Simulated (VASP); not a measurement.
## Sc7VN8: relaxation of cell and atoms with PBEsol

The system is Sc7VN8.

```
CELL_PARAMETERS angstrom
-4.41029 4.41029 0.00000
-4.41029 0.00000 4.41029
0.00000 4.41029 4.41029
ATOMIC_POSITIONS crystal
Sc 0.00000 0.00000 0.00000
Sc 0.50000 0.00000 0.00000
Sc 0.00000 0.50000 0.00000
Sc 0.00000 0.00000 0.50000
Sc 0.50000 0.50000 0.00000
Sc 0.50000 0.00000 0.50000
Sc 0.00000 0.50000 0.50000
V 0.50000 0.50000 0.50000
N 0.75000 0.75000 0.75000
N 0.25785 0.74215 0.74215
N 0.74215 0.25785 0.74215
N 0.74215 0.74215 0.25785
N 0.25785 0.25785 0.74215
N 0.25785 0.74215 0.25785
N 0.74215 0.25785 0.25785
N 0.25000 0.25000 0.25000
```

The cell was built by a generator and needn't be a form met in nature.

* Program: VASP 6.6.1
* Task: relaxation of cell and atoms
* Functional: PBEsol
* Potentials or basis: VASP PAW PBE potentials, release 64 (Sc_sv, V_sv, N)
* Cutoff: 600 eV
* k mesh: 8 × 8 × 8
* Occupations: methfessel-paxton, width 0.1 eV
* Spin: no spin polarisation
* Further INCAR settings: ALGO = Normal; EDIFF = 1e-07; IBRION = 2; EDIFFG = -0.005; NSW = 90; ISIF = 3

The relaxed volume is 10.72 Å³/atom, the relaxed cell is a = 6.236 Å, b = 6.236 Å, c = 6.236 Å, α = 60.00°, β = 60.00°, γ = 60.00° and the space group after relaxing (to 0.05 Å) is Fm-3m (No. 225). The energy gained by relaxing is 0.0 meV/atom, the ionic steps are 2 and the pressure after relaxing is 0.1 GPa. The band gap on the k mesh is none (metal or under the smearing width).

Final structure:
```cif
data_structure
_symmetry_space_group_name_H-M 'P 1'
_symmetry_Int_Tables_number 1
_cell_length_a 6.2358
_cell_length_b 6.2358
_cell_length_c 6.2358
_cell_angle_alpha 60.000
_cell_angle_beta 60.000
_cell_angle_gamma 60.000
_cell_volume 171.46
loop_
_atom_site_label
_atom_site_type_symbol
_atom_site_fract_x
_atom_site_fract_y
_atom_site_fract_z
_atom_site_occupancy
Sc1 Sc 0.00000 0.00000 0.00000 1
Sc2 Sc 0.50000 0.00000 0.00000 1
Sc3 Sc 0.00000 0.50000 0.00000 1
Sc4 Sc 0.00000 0.00000 0.50000 1
Sc5 Sc 0.50000 0.50000 0.00000 1
Sc6 Sc 0.50000 0.00000 0.50000 1
Sc7 Sc 0.00000 0.50000 0.50000 1
V1 V 0.50000 0.50000 0.50000 1
N1 N 0.75000 0.75000 0.75000 1
N2 N 0.25790 0.74210 0.74210 1
N3 N 0.74210 0.25790 0.74210 1
N4 N 0.74210 0.74210 0.25790 1
N5 N 0.25790 0.25790 0.74210 1
N6 N 0.25790 0.74210 0.25790 1
N7 N 0.74210 0.25790 0.25790 1
N8 N 0.25000 0.25000 0.25000 1
```

Levels at points of the mesh, in eV from the Fermi level:
```tsv
k point	band 61	band 62	band 63	band 64	band 65	band 66	band 67	band 68	band 69	band 70
(0.00, 0.00, 0.00)	-1.80	-1.38	-1.38	-1.38	-0.82	-0.82	-0.82	0.83	0.83	0.83
(0.50, 0.00, 0.00)	-2.70	-2.70	-2.54	-2.54	0.12	0.32	0.32	1.46	1.46	1.62
(0.50, 0.50, 0.00)	-1.88	-1.88	-1.73	-1.73	-0.78	0.22	0.75	0.75	1.95	2.03
```

It took 3.7 min on 4 MPI ranks on Intel(R) Xeon(R) 6975P-C (Granite Rapids), on a shared host, peak memory 0.6 GiB a rank.

Caveat: the PAW data sets were made with another functional, which shifts forces and pressure a little; the run has no spin polarisation. With open d or f shells a metallic result of PBEsol can be an artefact of self-interaction; +U or a hybrid may open a gap.
